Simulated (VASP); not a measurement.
A cell of Tb (hcp) near equilibrium:

```xyz
2
Lattice="1.8217 -3.1553 0.0000 1.8217 3.1553 0.0000 0.0000 0.0000 5.6470" Properties=species:S:1:pos:R:3 pbc="T T T"
Tb     1.8217     1.0518     1.4117
Tb     1.8217    -1.0518     4.2352
```

The numbers are results of PBE GGA, VASP's PBE PAW potentials (set 64) (plane waves; VASP), not measurements.

The 4f electrons are frozen in the core of the lanthanide potential, so the 4f levels and their magnetism are missing.

| run | ΔE (meV/atom) | σxx | σyy | σzz | largest shear component, with its sign (GPa) | largest force (eV/Å) |
|---|---|---|---|---|---|---|
| as it is | 0.0 | 0.05 | 0.05 | 0.02 | 0.00 | 0.000 |
| after one change | 3.2 | -0.03 | -0.06 | 0.13 | 0.35 | 0.121 |
Stress is in GPa, positive when the cell is compressed.

**Question.** Which change was made?
(A) biaxial strain of +2.0 % in the xz plane
(B) atom 1 (Tb) moved by 0.100 Å along x
(C) isotropic strain of -2.0 %
(D) uniaxial strain of -1.0 % along y

**Answer.** B, atom 1 (Tb) moved by 0.100 Å along x

The crystal is elemental Tb, a metal, in the hcp structure.
